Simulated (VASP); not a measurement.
# MgO2 (Pa-3) in VASP: reference runs

Reference runs on MgO2: the cell as given.

Everything below comes from runs of VASP 6.6.1. Logs are shortened: lines on timing, memory, paths and dates and some standing lists are left out, and cuts for length are marked.

## Step 1: The structure

The structure is cubic, space group Pa-3 (No. 205). The conventional cell has a = 4.829 Å, b = 4.829 Å, c = 4.829 Å, α = 90.00°, β = 90.00°, γ = 90.00°. Mg (site symmetry -3) has 6 O at 2.07 Å as nearest neighbours. O (site symmetry 3) is surrounded by 1 O at 1.50 Å.

The cell is a database's computed one.

## Step 2: Single point, PBEsol

File INCAR:

```
PREC = Accurate ; ENCUT = 520
EDIFF = 1E-7 ; ISMEAR = -1
SIGMA = 0.05 ; LREAL = F
LASPH = T ; NELM = 60
ALGO = Normal ; ISIF = 2
LWAVE = F ; LCHARG = F
GGA = PS ; NBANDS = 40
KPAR = 4
```

File KPOINTS:

```
regular mesh
0
Gamma
  6 6 6
```

File POSCAR:

```
MgO2
1.0
    4.8286124700      0.0000000000      0.0000000000
    0.0000000000      4.8286124700      0.0000000000
    0.0000000000      0.0000000000      4.8286124700
Mg O
4 8
Direct
    0.0000000000      0.0000000000      0.0000000000
    0.5000000000      0.0000000000      0.5000000000
    0.5000000000      0.5000000000      0.0000000000
    0.0000000000      0.5000000000      0.5000000000
    0.5894244400      0.9105755600      0.0894244400
    0.9105755600      0.0894244400      0.5894244400
    0.0894244400      0.5894244400      0.9105755600
    0.4105755600      0.4105755600      0.4105755600
    0.5894244400      0.5894244400      0.5894244400
    0.9105755600      0.4105755600      0.0894244400
    0.0894244400      0.9105755600      0.4105755600
    0.4105755600      0.0894244400      0.9105755600
```

Potentials or basis: VASP PAW PBE potentials, release 64 (Mg, O).

The run is started by

```bash
cat potpaw_PBE.64/Mg/POTCAR potpaw_PBE.64/O/POTCAR > POTCAR
mpirun -np 4 vasp_std > vasp.out
```

OUTCAR:

```text
PREC = Accurate
   ENCUT = 520
   EDIFF = 1E-7
   ISMEAR = -1
   LREAL = F
   LASPH = T
   NELM = 60
   ISIF = 2
   GGA = PS

 ion  position               nearest neighbor table
   1  0.000  0.000  0.000-   5 2.07   6 2.07   7 2.07  10 2.07  11 2.07  12 2.07   2 3.41   3 3.41
                             4 3.41   2 3.41   4 3.41   3 3.41   4 3.41   4 3.41   2 3.41   3 3.41
   2  0.500  0.000  0.500-   5 2.07   6 2.07   8 2.07   9 2.07  11 2.07  12 2.07   1 3.41   3 3.41
                             4 3.41   1 3.41   3 3.41   3 3.41   4 3.41   3 3.41   1 3.41   4 3.41
   3  0.500  0.500  0.000-   5 2.07   7 2.07   8 2.07   9 2.07  10 2.07  12 2.07   1 3.41   2 3.41
                             4 3.41   2 3.41   4 3.41   1 3.41   2 3.41   2 3.41   1 3.41   4 3.41
   4  0.000  0.500  0.500-   6 2.07   7 2.07   8 2.07   9 2.07  10 2.07  11 2.07   1 3.41   2 3.41
                             3 3.41   1 3.41   3 3.41   1 3.41   2 3.41   1 3.41   2 3.41   3 3.41
   5  0.589  0.911  0.089-  12 1.50   2 2.07   3 2.07   1 2.07
   6  0.911  0.089  0.589-  11 1.50   2 2.07   4 2.07   1 2.07
   7  0.089  0.589  0.911-  10 1.50   3 2.07   4 2.07   1 2.07
   8  0.411  0.411  0.411-   9 1.50   3 2.07   4 2.07   2 2.07
   9  0.589  0.589  0.589-   8 1.50   3 2.07   4 2.07   2 2.07
  10  0.911  0.411  0.089-   7 1.50   3 2.07   4 2.07   1 2.07
  11  0.089  0.911  0.411-   6 1.50   2 2.07   4 2.07   1 2.07
  12  0.411  0.089  0.911-   5 1.50   2 2.07   3 2.07   1 2.07

  LATTYP: Found a simple cubic cell.
 ALAT       =     4.8286124700

  Lattice vectors:

 A1 = (   4.8286124700,   0.0000000000,   0.0000000000)
 A2 = (   0.0000000000,   4.8286124700,   0.0000000000)
 A3 = (   0.0000000000,   0.0000000000,   4.8286124700)

Analysis of symmetry for initial positions (statically):
=====================================================================
 Subroutine PRICEL returns:
 Original cell was already a primitive cell.

 Routine SETGRP: Setting up the symmetry group for a
 simple cubic supercell.

 Subroutine GETGRP returns: Found 24 space group operations
 (whereof  6 operations were pure point group operations)
 out of a pool of 48 trial point group operations.

The static configuration has the point symmetry S_6 .
 The point group associated with its full space group is T_h .

Analysis of symmetry for dynamics (positions and initial velocities):
=====================================================================
 Subroutine PRICEL returns:
 Original cell was already a primitive cell.

 Routine SETGRP: Setting up the symmetry group for a
 simple cubic supercell.

 Subroutine GETGRP returns: Found 24 space group operations
 (whereof  6 operations were pure point group operations)
 out of a pool of 48 trial point group operations.

The dynamic configuration has the point symmetry S_6 .
 The point group associated with its full space group is T_h .

 Subroutine INISYM returns: Found 24 space group operations
 (whereof  6 operations are pure point group operations),
 and found     1 'primitive' translations

----------------------------------------------------------------------------------------

                                     Primitive cell

  volume of cell :     112.5815

  direct lattice vectors                    reciprocal lattice vectors
     4.828612470  0.000000000  0.000000000     0.207098831  0.000000000  0.000000000
     0.000000000  4.828612470  0.000000000     0.000000000  0.207098831  0.000000000
     0.000000000  0.000000000  4.828612470     0.000000000  0.000000000  0.207098831

  length of vectors
     4.828612470  4.828612470  4.828612470     0.207098831  0.207098831  0.207098831

  position of ions in fractional coordinates (direct lattice)
     0.000000000  0.000000000  0.000000000
     0.500000000  0.000000000  0.500000000
     0.500000000  0.500000000  0.000000000
     0.000000000  0.500000000  0.500000000
     0.589424440  0.910575560  0.089424440
     0.910575560  0.089424440  0.589424440
     0.089424440  0.589424440  0.910575560
     0.410575560  0.410575560  0.410575560
     0.589424440  0.589424440  0.589424440
     0.910575560  0.410575560  0.089424440
     0.089424440  0.910575560  0.410575560
     0.410575560  0.089424440  0.910575560

  ion indices of the primitive-cell ions
   primitive index   ion index
                 1           1
                 2           2
                 3           3
                 4           4
                 5           5
                 6           6
                 7           7
                 8           8
                 9           9
                10          10
                11          11
                12          12

----------------------------------------------------------------------------------------

 KPOINTS: regular mesh

Automatic generation of k-mesh.
 Grid dimensions read from file:
 generate k-points for:    6    6    6

 Generating k-lattice:

  Cartesian coordinates                     Fractional coordinates (reciprocal lattice)
     0.034516472  0.000000000  0.000000000     0.166666667  0.000000000  0.000000000
     0.000000000  0.034516472  0.000000000     0.000000000  0.166666667  0.000000000
     0.000000000  0.000000000  0.034516472     0.000000000  0.000000000  0.166666667

  Length of vectors
     0.034516472  0.034516472  0.034516472

  Shift w.r.t. Gamma in fractional coordinates (k-lattice)
     0.000000000  0.000000000  0.000000000

 Subroutine IBZKPT returns following result:
 ===========================================

 Found     24 irreducible k-points:

 Following reciprocal coordinates:
            Coordinates               Weight
  0.000000  0.000000  0.000000      1.000000
  0.166667  0.000000  0.000000      6.000000
  0.333333  0.000000  0.000000      6.000000
  0.500000  0.000000  0.000000      3.000000
  0.166667  0.166667  0.000000     12.000000
  0.333333  0.166667  0.000000     12.000000
[... 16 lines left out ...]
  0.500000  0.500000  0.333333      6.000000
  0.500000  0.500000  0.500000      1.000000
   k-points           NKPTS =     24   k-points in BZ     NKDIM =     24   number of bands    NBANDS=     40
   number of dos      NEDOS =    301   number of ions     NIONS =     12
   total plane-waves  NPLWV =  46656
   dimension x,y,z NGX =    36 NGY =   36 NGZ =   36
   dimension x,y,z NGXF=    72 NGYF=   72 NGZF=   72
   ions per type =               4   8
   NGX,Y,Z   is equivalent  to a cutoff of  12.39, 12.39, 12.39 a.u.
   NGXF,Y,Z  is equivalent  to a cutoff of  24.79, 24.79, 24.79 a.u.
 SYSTEM =  unknown system
   PREC   = accura    normal or accurate (medium, high low for compatibility)
   ISTART =      0    job   : 0-new  1-cont  2-samecut
   ICHARG =      2    charge: 1-file 2-atom 10-const
   ISPIN  =      1    spin polarized calculation?
   LNONCOLLINEAR =      F non collinear calculations
   LSORBIT =      F    spin-orbit coupling
   LASPH  =      T    aspherical Exc in radial PAW
   ENCUT  =  520.0 eV  38.22 Ry    6.18 a.u.   8.98  8.98  8.98*2*pi/ulx,y,z
   NELM   =     60;   NELMIN=  2; NELMDL= -5     # of ELM steps
   EDIFF  = 0.1E-06   stopping-criterion for ELM
   LREAL  =      F    real-space projection
   EDIFFG = 0.1E-05   stopping-criterion for IOM
   NSW    =      0    number of steps for IOM
   IBRION =     -1    ionic relax: 0-MD 1-quasi-New 2-CG
   NFREE  =      0    steps in history (QN), initial steepest desc. (CG)
   ISIF   =      2    stress and relaxation
   ISYM   =      2    0-nonsym 1-usesym 2-fastsym
   POTIM  = 0.5000    time-step for ionic-motion
   TEBEG  =    0.0;   TEEND  =   0.0 temperature during run
   PSTRESS=    0.0 pullay stress
   NELECT =      56.0000    total number of electrons
   NUPDOWN=      -1.0000    fix difference up-down
   EMIN   =  10.00;   EMAX   =-10.00  energy-range for DOS
   EFERMI =   0.00;   METHOD = LEGACY
   ISMEAR =    -1;   SIGMA  =   0.05  broadening in eV -4-tet -1-fermi 0-gaus
   EFERMI_NEDOS =   21; number of points for ismear=-14 and -15
   IALGO  =     38    algorithm
   IMIX   =      4    mixing-type and parameters
     AMIX     =   0.40;   BMIX     =  1.00
     AMIX_MAG =   1.60;   BMIX_MAG =  1.00
  volume/ion in A,a.u.               =       9.38        63.31
  Fermi-wavevector in a.u.,A,eV,Ry     =   1.297125  2.451211 22.892254  1.682533
  Thomas-Fermi vector in A             =   2.428537
   LORBIT       =      0    0 simple, 1 ext, 2 COOP (PROOUT), +10 PAW based schemes
   GGA     = PS    functional components
   LHFCALC =     F    Hartree Fock is set to
   AEXX    =    0.0000 exact exchange contribution
   IVDW    =     0    specifies the selected vdW correction
   LEPSILON=     F    determine dielectric tensor
   LRPA    =     F    only Hartree local field effects (RPA)
 non-spin polarized calculation
  energy-cutoff  :      520.00
  volume of cell :      112.58
 maximum number of plane-waves:      3068
   NGX = 17   NGY = 17   NGZ = 17

 number of electron      56.0000107 magnetization

 Free energy of the ion-electron system (eV)
  ---------------------------------------------------
  ext. energy  EPLUGINS =         0.00000000
  ---------------------------------------------------
  free energy    TOTEN  =       -69.78509888 eV

  energy without entropy =      -69.78509888  energy(sigma->0) =      -69.78509888

 E-fermi :   4.0329     XC(G=0): -11.0611

 val. band max:        2.8514971098   @ k =   0.0000   0.0000   0.0000
 cond. band min:       6.7009471491   @ k =   0.3333   0.1667   0.1667
 fundamental gap:      3.8494500393
 Fermi energy:         4.0329049796

 k-point     1 :       0.0000    0.0000    0.0000
  band No.  band energies     occupation
      1     -18.2748      2.00000
      2     -17.4557      2.00000
      3     -17.4557      2.00000
      4     -17.4557      2.00000
      5     -11.8129      2.00000
      6     -11.8129      2.00000
[... 32 lines left out ...]
     39      14.4955      0.00000
     40      15.2705      0.00000

 k-point     2 :       0.1667    0.0000    0.0000
  band No.  band energies     occupation
      1     -18.2227      2.00000
      2     -17.5133      2.00000
      3     -17.4511      2.00000
      4     -17.4510      2.00000
      5     -11.8106      2.00000
      6     -11.8097      2.00000
[... 32 lines left out ...]
     39      14.5338      0.00000
     40      15.2363      0.00000

 k-point     3 :       0.3333    0.0000    0.0000
  band No.  band energies     occupation
      1     -18.0780      2.00000
      2     -17.6685      2.00000
      3     -17.4418      2.00000
      4     -17.4416      2.00000
      5     -11.8048      2.00000
      6     -11.8031      2.00000
[... 32 lines left out ...]
     39      14.8092      0.00000
     40      15.1278      0.00000

 k-point     4 :       0.5000    0.0000    0.0000
  band No.  band energies     occupation
      1     -17.8758      2.00000
      2     -17.8758      2.00000
      3     -17.4369      2.00000
      4     -17.4369      2.00000
      5     -11.8007      2.00000
      6     -11.8007      2.00000
[... 32 lines left out ...]
     39      14.9225      0.00000
     40      14.9225      0.00000
[... 772 lines left out ...]
     39      14.5703      0.00000
     40      14.5703      0.00000

 k-point    23 :       0.5000    0.5000    0.3333
  band No.  band energies     occupation
      1     -17.6226      2.00000
      2     -17.6226      2.00000
      3     -17.6226      2.00000
      4     -17.6226      2.00000
      5     -11.8213      2.00000
      6     -11.8213      2.00000
[... 32 lines left out ...]
     39      14.2727      0.00000
     40      14.2727      0.00000

 k-point    24 :       0.5000    0.5000    0.5000
  band No.  band energies     occupation
      1     -17.6158      2.00000
      2     -17.6158      2.00000
      3     -17.6158      2.00000
      4     -17.6158      2.00000
      5     -11.8421      2.00000
      6     -11.8421      2.00000
[... 32 lines left out ...]
     39      14.1413      0.00000
     40      14.1413      0.00000

------------------------ aborting loop because EDIFF is reached ----------------------------------------

  FORCE on cell =-STRESS in cart. coord.  units (eV):
  Direction    XX          YY          ZZ          XY          YZ          ZX
  --------------------------------------------------------------------------------------
  -------------------------------------------------------------------------------------
  Total        0.2394730      0.2394730      0.2394730      0.0000000      0.0000000      0.0000000
  in kB        3.4080040      3.4080040      3.4080040      0.0000000      0.0000000      0.0000000
  external PRESSURE =       3.4080040 kB  Pullay stress =       0.0000000 kB

 VOLUME and BASIS-vectors are now :
 -----------------------------------------------------------------------------
  energy-cutoff  :      520.00
  volume of cell :      112.58
      direct lattice vectors                 reciprocal lattice vectors
     4.828612470  0.000000000  0.000000000     0.207098831  0.000000000  0.000000000
     0.000000000  4.828612470  0.000000000     0.000000000  0.207098831  0.000000000
     0.000000000  0.000000000  4.828612470     0.000000000  0.000000000  0.207098831

 POSITION                                       TOTAL-FORCE (eV/Angst)
 -----------------------------------------------------------------------------------
      0.00000      0.00000      0.00000         0.000000     -0.000000     -0.000000
      2.41431      0.00000      2.41431         0.000000     -0.000000     -0.000000
      2.41431      2.41431      0.00000         0.000000     -0.000000     -0.000000
      0.00000      2.41431      2.41431         0.000000     -0.000000     -0.000000
      2.84610      4.39682      0.43180        -0.101619      0.101619     -0.101619
      4.39682      0.43180      2.84610         0.101619     -0.101619     -0.101619
      0.43180      2.84610      4.39682        -0.101619     -0.101619      0.101619
      1.98251      1.98251      1.98251         0.101619      0.101619      0.101619
      2.84610      2.84610      2.84610        -0.101619     -0.101619     -0.101619
      4.39682      1.98251      0.43180         0.101619      0.101619     -0.101619
      0.43180      4.39682      1.98251        -0.101619      0.101619      0.101619
      1.98251      0.43180      4.39682         0.101619     -0.101619      0.101619
 -----------------------------------------------------------------------------------
    total drift:                                0.000000      0.000000      0.000000

  FREE ENERGIE OF THE ION-ELECTRON SYSTEM (eV)
  ---------------------------------------------------
  free  energy   TOTEN  =       -69.7850988768 eV

  energy  without entropy=      -69.7850988768  energy(sigma->0) =      -69.78509888
```

Run time: 31 s. Hardware: 4 MPI ranks of Intel Xeon Platinum 8375C at 2.90GHz (Ice Lake), shared host; peak memory 0.25 GiB.

What came out:

- Free energy: -69.7851 eV
- Pressure: 0.3 GPa
- Largest force: 0.176 eV/Å
- Band gap on the k mesh: 3.85 eV, indirect (least direct gap 3.98 eV)

Forces on the atoms (eV/Å):
```
Mg   0.000  0.000  0.000
Mg   0.000  0.000  0.000
Mg   0.000  0.000  0.000
Mg   0.000  0.000  0.000
O   -0.102  0.102 -0.102
O    0.102 -0.102 -0.102
O   -0.102 -0.102  0.102
O    0.102  0.102  0.102
O   -0.102 -0.102 -0.102
O    0.102  0.102 -0.102
O   -0.102  0.102  0.102
O    0.102 -0.102  0.102
```

Caveat: the PAW data sets were made with another functional, which shifts forces and pressure a little. A k mesh can miss the band edges.
